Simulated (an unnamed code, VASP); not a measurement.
# Cross-check of WS2 between VASP and the unnamed code

Aim: how closely do two programs agree when they are given the same cell, functional and k mesh? The cell is taken from a series of runs on this material, whose earlier steps may have relaxed, scaled, displaced or heated it; both programs get it as it stands.

Program: the unnamed code. Level of theory: plane waves, with VASP 6.6.1 beside it; zone-centre phonons at PBEsol. Results are calculated unless marked as measured.

### 1. The starting structure

The cell holds 3 atoms: 1 W and 2 S. Its edges and angles: a = 3.144 Å, b = 3.215 Å, c = 29.504 Å, α = 90.0°, β = 90.0°, γ = 119.3°. Vacuum lies along c.

Coordinates:

```
W S
1.0
     3.14434    0.00000    0.00000
    -1.57217    2.80477    0.00000
     0.00000    0.00000   29.50400
W S
1 2
Direct
  0.00000 0.00000 0.33894
  0.32964 0.65927 0.39194
  0.67036 0.34073 0.28594
```

### 2. VASP: zone-centre phonons, PBEsol

Second derivatives magnify differences that forces hide, and they need a tight electronic threshold.

Lines of VASP's logs that name or quote its potential files are left out.

Contents of INCAR:

```
SYSTEM = WS2
PREC = Accurate
ENCUT = 600
EDIFF = 1E-08
NELM = 120
ISMEAR = 1
SIGMA = 0.2
LREAL = .FALSE.
ALGO = Normal
GGA = PS
NBANDS = 15
LASPH = .TRUE.
LORBIT = 11
LWAVE = .FALSE.
LCHARG = .FALSE.
ISIF = 2
IBRION = 8
GGA_COMPAT = .FALSE.
NELMDL = -8
KPAR = 2
```

Contents of POSCAR:

```
WS2
1.0
    3.1443413190      0.0000000000      0.0000000000
   -1.5721706595      2.8047718443      0.0000000000
    0.0000000000      0.0000000000     29.5040000000
W S
1 2
Direct
    0.0000000000      0.0000000000      0.3389370933
    0.3296373808      0.6592747615      0.3919376220
    0.6703626192      0.3407252385      0.2859365646
```

Contents of KPOINTS:

```
Automatic mesh
0
Gamma
15 15 1
0 0 0
```

The projector-augmented-wave data sets are W and S (PBE family, release 64).

Run with:

```console
> mpirun -np 2 vasp_std
```

Numbers of over 12 decimals in the logs are rounded to 6 here.

The log of the run:

```text
[banner, memory and clock lines left out]
running    2 mpi-ranks, on    1 nodes
 distrk:  each k-point on    1 cores,    2 groups
 distr:  one band on    1 cores,    1 groups

 POSCAR found type information on POSCAR W S
 POSCAR found :  2 types and       3 ions
|                                                                             |
|               ----> ADVICE to this user running VASP <----                  |
|                                                                             |
|     You enforced a specific xc type in the INCAR file but a different       |
|     [... a line on the potential file left out ...]
|     I HOPE YOU KNOW WHAT YOU ARE DOING!                                     |
|                                                                             |

 LDA part: xc-table for (Slater+PW92), standard interpolation
 POSCAR, INCAR and KPOINTS ok, starting setup
 FFT: planning ... GRIDC
 FFT: planning ... GRID_SOFT
 FFT: planning ... GRID
 WAVECAR not read
 entering main loop
       N       E                     dE             d eps       ncg     rms          rms(c)
DAV:   1     0.145595574954E+03    0.14560E+03   -0.60595E+03  1920   0.943E+02
DAV:   2    -0.603983125331E+01   -0.15164E+03   -0.14170E+03  3345   0.166E+02
DAV:   3    -0.254113492589E+02   -0.19372E+02   -0.19178E+02  2641   0.748E+01
DAV:   4    -0.258452433844E+02   -0.43389E+00   -0.43098E+00  2673   0.139E+01
DAV:   5    -0.258554186333E+02   -0.10175E-01   -0.10171E-01  2732   0.205E+00
DAV:   6    -0.258557926130E+02   -0.37398E-03   -0.37397E-03  2709   0.403E-01
DAV:   7    -0.258558084544E+02   -0.15841E-04   -0.15841E-04  2778   0.771E-02
DAV:   8    -0.258558091459E+02   -0.69150E-06   -0.69159E-06  2745   0.158E-02    0.271E+01
DAV:   9    -0.246413421783E+02    0.12145E+01   -0.38263E+00  2929   0.141E+01    0.120E+01
DAV:  10    -0.245350330145E+02    0.10631E+00   -0.18725E+00  2437   0.105E+01    0.651E+00
DAV:  11    -0.243704302806E+02    0.16460E+00   -0.29040E-01  2445   0.465E+00    0.982E-01
DAV:  12    -0.243706275737E+02   -0.19729E-03   -0.51518E-02  2720   0.151E+00    0.415E-01
DAV:  13    -0.243686255607E+02    0.20020E-02   -0.74709E-03  2601   0.655E-01    0.199E-01
DAV:  14    -0.243685498239E+02    0.75737E-04   -0.80313E-04  2550   0.224E-01    0.722E-02
[...]
DAV:  24    -0.243687566168E+02   -0.45694E-05   -0.16596E-07  2415   0.118E-03    0.372E-04
DAV:  25    -0.243687578419E+02   -0.12251E-05   -0.14895E-08  2284   0.511E-04    0.154E-04
DAV:  26    -0.243687587725E+02   -0.93062E-06   -0.17658E-08  1967   0.451E-04    0.171E-04
DAV:  27    -0.243687590145E+02   -0.24194E-06   -0.24526E-09  2131   0.251E-04    0.998E-05
DAV:  28    -0.243687590458E+02   -0.31313E-07    0.50844E-10  2115   0.136E-04    0.115E-04
DAV:  29    -0.243687590735E+02   -0.27705E-07    0.70533E-10  1793   0.562E-05    0.373E-05
DAV:  30    -0.243687590914E+02   -0.17925E-07    0.72700E-10  1772   0.507E-05    0.158E-05
DAV:  31    -0.243687590952E+02   -0.38226E-08    0.81055E-10  1744   0.296E-05
   1 F= -.24368759E+02 E0= -.24369004E+02  d E =0.734012E-03
 Linear response reoptimize wavefunctions to high precision
DAV:   1    -0.243687590960E+02   -0.80763E-09    0.83291E-10  1786   0.122E-05
DAV:   2    -0.243687590960E+02    0.18190E-11    0.83453E-10  1723   0.536E-06
 Linear response DOF=           6
 Linear response progress:
  Degree of freedom:   1/  6
       N       E                     dE             d eps       ncg     rms          rms(c)
RMM:   1    -0.112789144701E+00   -0.11279E+00   -0.10027E-01  3634   0.181E+00
RMM:   2    -0.109478046721E+00    0.33111E-02   -0.39425E-03  3075   0.378E-01    0.135E-01
RMM:   3    -0.108984390417E+00    0.49366E-03   -0.31959E-04  3096   0.944E-02    0.763E-02
RMM:   4    -0.108865655329E+00    0.11874E-03   -0.29004E-04  3068   0.102E-01    0.111E-02
RMM:   5    -0.108886682701E+00   -0.21027E-04   -0.38176E-06  3387   0.149E-02    0.360E-03
RMM:   6    -0.108893761906E+00   -0.70792E-05   -0.14855E-06  3322   0.340E-03    0.105E-03
RMM:   7    -0.108895057115E+00   -0.12952E-05    0.17721E-07  3404   0.102E-03    0.392E-04
RMM:   8    -0.108894659683E+00    0.39743E-06   -0.49307E-08  3446   0.621E-04    0.964E-05
RMM:   9    -0.108894519303E+00    0.14038E-06    0.29745E-08  3500   0.182E-04    0.510E-05
RMM:  10    -0.108894361812E+00    0.15749E-06   -0.44394E-09  3465   0.708E-05    0.809E-06
RMM:  11    -0.108894369428E+00   -0.76166E-08    0.56909E-09  3619   0.179E-05    0.317E-06
 first order change of Fermi-energy  -0.32681E-02
 force on displaced ion       1 direction 1 : -10.169   0.000   0.000
 Linear response progress:
  Degree of freedom:   2/  6
       N       E                     dE             d eps       ncg     rms          rms(c)
RMM:   1    -0.112348894507E+00   -0.11235E+00   -0.98054E-02  3656   0.181E+00
RMM:   2    -0.109256446938E+00    0.30924E-02   -0.37123E-03  3110   0.385E-01    0.134E-01
RMM:   3    -0.108860716094E+00    0.39573E-03   -0.29150E-04  3129   0.913E-02    0.763E-02
RMM:   4    -0.108797623064E+00    0.63093E-04   -0.25472E-04  3121   0.967E-02    0.110E-02
RMM:   5    -0.108811010865E+00   -0.13388E-04   -0.73225E-06  3459   0.155E-02    0.631E-03
RMM:   6    -0.108822189599E+00   -0.11179E-04    0.95433E-08  3321   0.538E-03    0.143E-03
[...]
first order change of Fermi-energy   0.10840E-01
 force on displaced ion       1 direction 2 :  -0.000  -8.585   0.747
 Linear response progress:
  Degree of freedom:   3/  6
       N       E                     dE             d eps       ncg     rms          rms(c)
RMM:   1    -0.167002796888E+00   -0.16700E+00   -0.12134E-01  4189   0.202E+00
RMM:   2    -0.155315416392E+00    0.11687E-01   -0.71428E-03  3045   0.570E-01    0.209E-01
RMM:   3    -0.154522720073E+00    0.79270E-03   -0.64487E-04  3263   0.147E-01    0.121E-01
RMM:   4    -0.154390329100E+00    0.13239E-03   -0.56512E-04  3180   0.130E-01    0.348E-02
RMM:   5    -0.154475376995E+00   -0.85048E-04   -0.20890E-05  3353   0.262E-02    0.172E-02
RMM:   6    -0.154534861353E+00   -0.59484E-04   -0.79463E-06  3279   0.154E-02    0.651E-03
RMM:   7    -0.154516793331E+00    0.18068E-04   -0.45569E-07  3367   0.419E-03    0.223E-03
RMM:   8    -0.154518747492E+00   -0.19542E-05   -0.44087E-08  3371   0.111E-03    0.620E-04
RMM:   9    -0.154517636913E+00    0.11106E-05   -0.12652E-08  3453   0.472E-04    0.178E-04
RMM:  10    -0.154517267579E+00    0.36933E-06    0.25618E-09  3442   0.154E-04    0.105E-04
RMM:  11    -0.154517031617E+00    0.23596E-06   -0.96844E-09  3393   0.274E-04    0.500E-05
RMM:  12    -0.154517038457E+00   -0.68408E-08   -0.17901E-08  3597   0.894E-05    0.383E-05
 first order change of Fermi-energy   0.12371E-02
 force on displaced ion       1 direction 3 :   0.000   0.747 -25.770
 Linear response progress:
  Degree of freedom:   4/  6
       N       E                     dE             d eps       ncg     rms          rms(c)
RMM:   1    -0.931956925611E-01   -0.93196E-01    0.49977E-03  8103   0.207E+00
RMM:   2    -0.924198257315E-01    0.77587E-03   -0.23895E-03  5558   0.381E-01    0.125E-01
RMM:   3    -0.926724345659E-01   -0.25261E-03   -0.16586E-04  5503   0.738E-02    0.704E-02
RMM:   4    -0.929900109878E-01   -0.31758E-03   -0.91411E-05  5695   0.501E-02    0.130E-02
RMM:   5    -0.929321703005E-01    0.57841E-04   -0.45972E-06  6047   0.125E-02    0.477E-03
RMM:   6    -0.929139602580E-01    0.18210E-04   -0.41528E-07  6120   0.345E-03    0.260E-03
RMM:   7    -0.929174916816E-01   -0.35314E-05   -0.14805E-09  6224   0.829E-04    0.165E-03
RMM:   8    -0.929230232745E-01   -0.55316E-05   -0.41683E-08  5913   0.877E-04    0.342E-04
RMM:   9    -0.929226797766E-01    0.34350E-06    0.33180E-08  6346   0.200E-04    0.197E-04
RMM:  10    -0.929221973763E-01    0.48240E-06    0.12722E-08  6195   0.681E-05    0.516E-05
RMM:  11    -0.929221026482E-01    0.94728E-07    0.67373E-09  6391   0.387E-05    0.631E-06
RMM:  12    -0.929221074091E-01   -0.47608E-08    0.29809E-08  6525   0.192E-05    0.389E-06
 first order change of Fermi-energy   0.15435E-02
 force on displaced ion       2 direction 1 :  -7.055   0.037  -0.002
 Linear response progress:
  Degree of freedom:   5/  6
       N       E                     dE             d eps       ncg     rms          rms(c)
RMM:   1    -0.948614675362E-01   -0.94861E-01    0.45723E-03  4573   0.209E+00
RMM:   2    -0.937687147981E-01    0.10928E-02   -0.25357E-03  3137   0.390E-01    0.131E-01
RMM:   3    -0.940192434387E-01   -0.25053E-03   -0.19652E-04  3123   0.782E-02    0.734E-02
RMM:   4    -0.943436915875E-01   -0.32445E-03   -0.11573E-04  3236   0.536E-02    0.144E-02
RMM:   5    -0.942926328386E-01    0.51059E-04   -0.29042E-06  3442   0.134E-02    0.707E-03
RMM:   6    -0.942639603312E-01    0.28673E-04   -0.26130E-06  3364   0.563E-03    0.279E-03
RMM:   7    -0.942643686922E-01   -0.40836E-06    0.16642E-07  3479   0.108E-03    0.198E-03
RMM:   8    -0.942746346532E-01   -0.10266E-04   -0.27914E-07  3197   0.133E-03    0.416E-04
RMM:   9    -0.942741922516E-01    0.44240E-06   -0.18824E-08  3500   0.326E-04    0.190E-04
RMM:  10    -0.942737620728E-01    0.43018E-06   -0.60038E-09  3551   0.680E-05    0.817E-05
RMM:  11    -0.942733407044E-01    0.42137E-06    0.75382E-10  3439   0.803E-05    0.250E-05
RMM:  12    -0.942733360941E-01    0.46103E-08   -0.46524E-08  3638   0.258E-05    0.927E-06
 first order change of Fermi-energy   0.14717E-01
 force on displaced ion       2 direction 2 :   0.000  -6.581   0.223
 Linear response progress:
  Degree of freedom:   6/  6
       N       E                     dE             d eps       ncg     rms          rms(c)
RMM:   1    -0.159918728152E+00   -0.15992E+00    0.20730E-02  4626   0.217E+00
RMM:   2    -0.156860912034E+00    0.30578E-02   -0.34953E-03  3119   0.441E-01    0.347E-01
RMM:   3    -0.156852284938E+00    0.86271E-05   -0.44122E-04  3252   0.126E-01    0.246E-01
RMM:   4    -0.157093051588E+00   -0.24077E-03   -0.36527E-04  3218   0.909E-02    0.617E-02
RMM:   5    -0.157028312216E+00    0.64739E-04   -0.15765E-04  3195   0.615E-02    0.220E-02
RMM:   6    -0.157006480505E+00    0.21832E-04   -0.50999E-06  3346   0.140E-02    0.539E-03
RMM:   7    -0.157001323135E+00    0.51574E-05   -0.79276E-08  3454   0.301E-03    0.316E-03
RMM:   8    -0.157003314255E+00   -0.19911E-05    0.20220E-07  3440   0.812E-04    0.171E-03
RMM:   9    -0.157006434499E+00   -0.31202E-05    0.18797E-07  3407   0.649E-04    0.234E-04
RMM:  10    -0.157006250785E+00    0.18371E-06    0.21219E-07  3512   0.193E-04    0.171E-04
RMM:  11    -0.157006424419E+00   -0.17363E-06    0.17818E-07  3509   0.148E-04    0.440E-05
RMM:  12    -0.157006681503E+00   -0.25708E-06    0.12640E-07  3530   0.517E-05    0.240E-05
RMM:  13    -0.157007395257E+00   -0.71375E-06    0.27157E-07  3657   0.125E-04    0.189E-05
RMM:  14    -0.157007549832E+00   -0.15458E-06    0.20745E-07  3746   0.454E-05    0.110E-05
RMM:  15    -0.157007716933E+00   -0.16710E-06    0.22616E-07  3708   0.466E-05    0.984E-06
RMM:  16    -0.157007703272E+00    0.13662E-07    0.27298E-07  3758   0.275E-05    0.285E-06
RMM:  17    -0.157007688033E+00    0.15239E-07    0.19534E-07  3644   0.176E-05    0.144E-06
RMM:  18    -0.157007684449E+00    0.35842E-08    0.20044E-07  3386   0.139E-05    0.114E-06
RMM:  19    -0.157007684960E+00   -0.51139E-09    0.20632E-07  3244   0.125E-05    0.574E-07
RMM:  20    -0.157007684379E+00    0.58125E-09    0.20690E-07  2950   0.111E-05    0.321E-07
RMM:  21    -0.157007684144E+00    0.23503E-09    0.20633E-07  2683   0.104E-05    0.246E-07
RMM:  22    -0.157007683855E+00    0.28882E-09    0.20630E-07  2858   0.105E-05    0.930E-08
 first order change of Fermi-energy  -0.44945E+00
 force on displaced ion       2 direction 3 :   0.000   0.196 -14.716
 Linear response finished
```

Hardware: 2 MPI ranks of Intel Xeon Platinum 8375C at 2.90GHz (Ice Lake), shared host.

Parts of OUTCAR (step 2):

```text
ion  position               nearest neighbor table
   1  0.000  0.000  0.339-   3 2.41   2 2.41   3 2.41   2 2.41   3 2.42   2 2.42
   2  0.330  0.659  0.392-   1 2.41   1 2.41   1 2.42
   3  0.670  0.341  0.286-   1 2.41   1 2.41   1 2.42

  LATTYP: Found a base centered orthorhombic cell.
 ALAT       =     3.1443413190
 B/A-ratio  =     1.7840123318
 C/A-ratio  =     9.3832052588

 Subroutine GETGRP returns: Found  4 space group operations
 (whereof  2 operations were pure point group operations)

The static configuration has the point symmetry C_1h.
 The point group associated with its full space group is C_2h.

 Found     64 irreducible k-points:

   k-points           NKPTS =     64   k-points in BZ     NKDIM =     64   number of bands    NBANDS=     15

   dimension x,y,z NGX =    28 NGY =   28 NGZ =  240
   dimension x,y,z NGXF=    56 NGYF=   56 NGZF=  480

   ENCUT  =  600.0 eV  44.10 Ry    6.64 a.u.   6.28  6.42 58.93*2*pi/ulx,y,z

   NELECT =      18.0000    total number of electrons

 k-points in reciprocal lattice and weights: Automatic mesh
   0.00000000  0.00000000  0.00000000       0.004
   0.06666667  0.00000000  0.00000000       0.018
   0.13333333  0.00000000  0.00000000       0.018
   0.20000000 -0.00000000  0.00000000       0.018
   0.26666667  0.00000000  0.00000000       0.018
   0.33333333  0.00000000  0.00000000       0.018
   0.40000000  0.00000000  0.00000000       0.018
   0.46666667 -0.00000000  0.00000000       0.018
   0.00000000  0.06666667  0.00000000       0.009
[...]
0.00000000  0.46666667  0.00000000       0.009
   0.06666667  0.46666667  0.00000000       0.009

 average (electrostatic) potential at core
       1 -48.8616       2 -94.8241       3 -94.8241

  Total       -0.0343089     -1.7258518     -0.0741568      0.0000000      0.0049862      0.0000000
  in kB       -0.2112562    -10.6268846     -0.4566186      0.0000000      0.0307024      0.0000000
  external PRESSURE =      -3.7649198 kB  Pullay stress =       0.0000000 kB

  energy-cutoff  :      600.00
  volume of cell :      260.20
      direct lattice vectors                 reciprocal lattice vectors
     3.144341319  0.000000000  0.000000000     0.318031632  0.178267620  0.000000000
    -1.572170660  2.804771844  0.000000000     0.000000000  0.356535239  0.000000000
     0.000000000  0.000000000 29.504000000     0.000000000  0.000000000  0.033893709

 POSITION                                       TOTAL-FORCE (eV/Angst)
 -----------------------------------------------------------------------------------
      0.00000      0.00000     10.00000         0.000000     -0.000000     -0.000000
      0.00000      1.84912     11.56373        -0.000000      0.001545     -0.021188
      1.57217      0.95566      8.43627         0.000000     -0.001545      0.021188
 -----------------------------------------------------------------------------------
    total drift:                               -0.000000     -0.000000      0.000008

 Eigenvectors and eigenvalues of the dynamical matrix
 ----------------------------------------------------

   1 f  =   11.520107 THz    72.382968 2PiTHz  384.269412 cm-1    47.643314 meV
             X         Y         Z           dx          dy          dz
      0.000000  0.000000 10.000000    -0.000000    0.021883   -0.507915
      0.000000  1.849115 11.563728    -0.000000   -0.026712    0.608324
      1.572171  0.955657  8.436272     0.000000   -0.026712    0.608324

   2 f  =   11.226928 THz    70.540872 2PiTHz  374.490022 cm-1    46.430824 meV
             X         Y         Z           dx          dy          dz
      0.000000  0.000000 10.000000    -0.000000   -0.000000    0.000000
      0.000000  1.849115 11.563728    -0.000000   -0.003845    0.707096
      1.572171  0.955657  8.436272     0.000000    0.003845   -0.707096

   3 f  =    8.297679 THz    52.135856 2PiTHz  276.780786 cm-1    34.316428 meV
             X         Y         Z           dx          dy          dz
      0.000000  0.000000 10.000000    -0.000000   -0.000000   -0.000000
      0.000000  1.849115 11.563728     0.707107   -0.000000    0.000000
      1.572171  0.955657  8.436272    -0.707107    0.000000   -0.000000

   4 f  =    8.221642 THz    51.658098 2PiTHz  274.244448 cm-1    34.001963 meV
             X         Y         Z           dx          dy          dz
      0.000000  0.000000 10.000000     0.000000   -0.000000   -0.000000
      0.000000  1.849115 11.563728    -0.000000   -0.707096   -0.003845
      1.572171  0.955657  8.436272     0.000000    0.707096    0.003845

   5 f  =    7.226003 THz    45.402315 2PiTHz  241.033512 cm-1    29.884333 meV
             X         Y         Z           dx          dy          dz
      0.000000  0.000000 10.000000     0.508806   -0.000000   -0.000000
      0.000000  1.849115 11.563728    -0.608735    0.000000    0.000000
      1.572171  0.955657  8.436272    -0.608735    0.000000   -0.000000

   6 f  =    6.630784 THz    41.662445 2PiTHz  221.179149 cm-1    27.422707 meV
             X         Y         Z           dx          dy          dz
      0.000000  0.000000 10.000000    -0.000000   -0.508052   -0.021583
      0.000000  1.849115 11.563728     0.000000    0.608267    0.026838
      1.572171  0.955657  8.436272     0.000000    0.608267    0.026838

   7 f/i=    0.002215 THz     0.013916 2PiTHz    0.073879 cm-1     0.009160 meV
             X         Y         Z           dx          dy          dz
      0.000000  0.000000 10.000000     0.860881   -0.000000   -0.000000
      0.000000  1.849115 11.563728     0.359780   -0.000000   -0.000000
      1.572171  0.955657  8.436272     0.359780   -0.000000   -0.000000

   8 f/i=    0.003640 THz     0.022874 2PiTHz    0.121434 cm-1     0.015056 meV
             X         Y         Z           dx          dy          dz
      0.000000  0.000000 10.000000    -0.000000   -0.736326   -0.446544
      0.000000  1.849115 11.563728    -0.000000   -0.307193   -0.186664
      1.572171  0.955657  8.436272    -0.000000   -0.307193   -0.186664

   9 f/i=    0.005578 THz     0.035047 2PiTHz    0.186060 cm-1     0.023068 meV
             X         Y         Z           dx          dy          dz
      0.000000  0.000000 10.000000    -0.000000   -0.446349    0.736312
      0.000000  1.849115 11.563728    -0.000000   -0.186897    0.307210
      1.572171  0.955657  8.436272    -0.000000   -0.186897    0.307210

 ELASTIC MODULI CONTR FROM IONIC RELAXATION (kBar)
 Direction    XX          YY          ZZ          XY          YZ          ZX
 --------------------------------------------------------------------------------
 XX        -223.2193   -112.6730   -286.0316     -0.0000    127.6342      0.0000
 YY        -112.6730   -210.6880   -286.5016      0.0000   -111.1397     -0.0000
 ZZ        -286.0316   -286.5016   -497.8390     -0.0000      1.3295      0.0000
 XY          -0.0000      0.0000     -0.0000    -51.6466      0.0000    111.8007
 YZ         127.6342   -111.1397      1.3295      0.0000   -273.3701     -0.0000
 ZX           0.0000     -0.0000      0.0000    111.8007     -0.0000   -242.0179
 --------------------------------------------------------------------------------
```

This run has no spin polarisation, so a moment on W, if there is one, isn't seen. The data set W keeps the semicore shell frozen, which is cheaper and a little less accurate.

(Part 1 of 2 ends here.)

[Lines on the potential files, build, host, timing and source positions are cut from VASP's logs without a mark.]

[Logs are printed without paths, hosts, clocks, repeated set-up lines and the standing remarks that a program may print on its own settings, such as how far it seeks lower states.]

[Hosts, paths, dates, database ids (printed as entryN), source tags and the programs' standing remarks are cut or masked in the printed files.]
